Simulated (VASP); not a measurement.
These are PBEsol GGA, VASP's PBE PAW potentials (set 64) (plane waves; VASP) values and carry that method's errors.

VASP ran on this input.

File KPOINTS:
```
k-points along high-symmetry lines
15
Line-mode
Reciprocal
  0.000000   0.000000   0.000000 ! GAMMA
  0.500000   0.000000   0.500000 ! X

  0.500000   0.000000   0.500000 ! X
  0.625000   0.250000   0.625000 ! U

  0.375000   0.375000   0.750000 ! K
  0.000000   0.000000   0.000000 ! GAMMA

  0.000000   0.000000   0.000000 ! GAMMA
  0.500000   0.500000   0.500000 ! L

  0.500000   0.500000   0.500000 ! L
  0.500000   0.250000   0.750000 ! W

  0.500000   0.250000   0.750000 ! W
  0.500000   0.000000   0.500000 ! X
```

### INCAR
```
# general
SYSTEM  = SnP
PREC    = Accurate
ENCUT   = 400   # plane-wave cut-off (eV)
LREAL   = F   # projection in real space or not
LASPH   = T   # aspherical one-centre terms
ICHARG  = 11   # fixed density

# electronic loop
EDIFF   = 1E-7   # SCF stop (eV)
NELM    = 100
ALGO    = Normal
LMAXMIX = 4   # l cut-off of mixed one-centre charges

# smearing
ISMEAR  = 0
SIGMA   = 0.05

# functional
GGA     = PS   # PBEsol

# output
LWAVE   = F
LCHARG  = F
LORBIT  = 11
```

File POSCAR:
```
SnP
1
    0.0000000000     2.7593368809     2.7593368809
    2.7593368809     0.0000000000     2.7593368809
    2.7593368809     2.7593368809     0.0000000000
Sn P
1 1
Direct
  0.5000000000   0.5000000000   0.5000000000
  0.0000000000   0.0000000000   0.0000000000
```

POTCAR, in this order: Sn_d P (PBE.64 set). Program: vasp_std. Read from the step before: CHGCAR.

Output of the run:

OSZICAR:
```
       N       E                     dE             d eps       ncg     rms          rms(c)
DAV:   1     0.992721989780E+02    0.99272E+02   -0.85388E+03  2378   0.165E+03
DAV:   2    -0.211751572258E+01   -0.10139E+03   -0.98955E+02  2470   0.353E+02
DAV:   3    -0.100057759463E+02   -0.78883E+01   -0.77482E+01  2985   0.897E+01
DAV:   4    -0.101733610368E+02   -0.16759E+00   -0.16743E+00  2811   0.142E+01
DAV:   5    -0.101782117346E+02   -0.48507E-02   -0.48504E-02  3143   0.235E+00
DAV:   6    -0.101784309829E+02   -0.21925E-03   -0.21925E-03  3305   0.418E-01
DAV:   7    -0.101784343139E+02   -0.33309E-05   -0.33307E-05  3214   0.406E-02
DAV:   8    -0.101784343892E+02   -0.75283E-07   -0.75109E-07  2518   0.534E-03
   1 F= -.10178434E+02 E0= -.10178433E+02  d E =-.192750E-05
```

File OUTCAR:
```
 val. band max:        7.8342110914   @ k =   0.5000   0.1786   0.6786

 cond. band min:       8.0759012475   @ k =   0.0536   0.0536   0.1071



 k-point     1 :       0.0000    0.0000    0.0000
  band No.  band energies     occupation
      1     -13.2294      2.00000
      2     -13.2294      2.00000
      3     -13.2199      2.00000
      4     -13.2199      2.00000
      5     -13.2199      2.00000
      6      -5.1225      2.00000
      7       6.6158      2.00000
      8       6.9274      2.00000
      9       6.9274      2.00000
     10       6.9274      2.00000
     11      13.9473      0.00000
     12      13.9479      0.00000
     13      13.9565      0.00000

 k-point     2 :       0.0357    0.0000    0.0357
  band No.  band energies     occupation
      1     -13.2299      2.00000
      2     -13.2291      2.00000
      3     -13.2201      2.00000
      4     -13.2192      2.00000
      5     -13.2192      2.00000
      6      -5.0996      2.00000
      7       6.1244      2.00000
      8       6.8868      2.00000
      9       6.8868      2.00000
     10       7.4603      2.00000
     11      13.8172      0.00000
     12      13.8361      0.00000
     13      13.8477      0.00000

 k-point     3 :       0.0714    0.0000    0.0714
  band No.  band energies     occupation
      1     -13.2317      2.00000
      2     -13.2283      2.00000
      3     -13.2209      2.00000
      4     -13.2174      2.00000
      5     -13.2174      2.00000
      6      -5.0309      2.00000
      7       5.5507      2.00000
      8       6.7701      2.00000
      9       6.7701      2.00000
     10       8.1520      0.00000
     11      12.8503      0.00000
     12      13.5060      0.00000
     13      13.7485      0.00000

 k-point     4 :       0.1071    0.0000    0.1071
  band No.  band energies     occupation
      1     -13.2346      2.00000
      2     -13.2271      2.00000
      3     -13.2221      2.00000
      4     -13.2146      2.00000
...
```

The density is held fixed in this step, so its total energy and stress have no physical meaning. Unless said otherwise, spin-orbit coupling is left out, though it shifts the bands of the heavy elements here.

The structure comes from a computed database's SnP entry (Fm-3m); how it stands against other phases isn't given here. It was relaxed first. The electron count is odd and the run is not spin-polarised, which forces a metal.
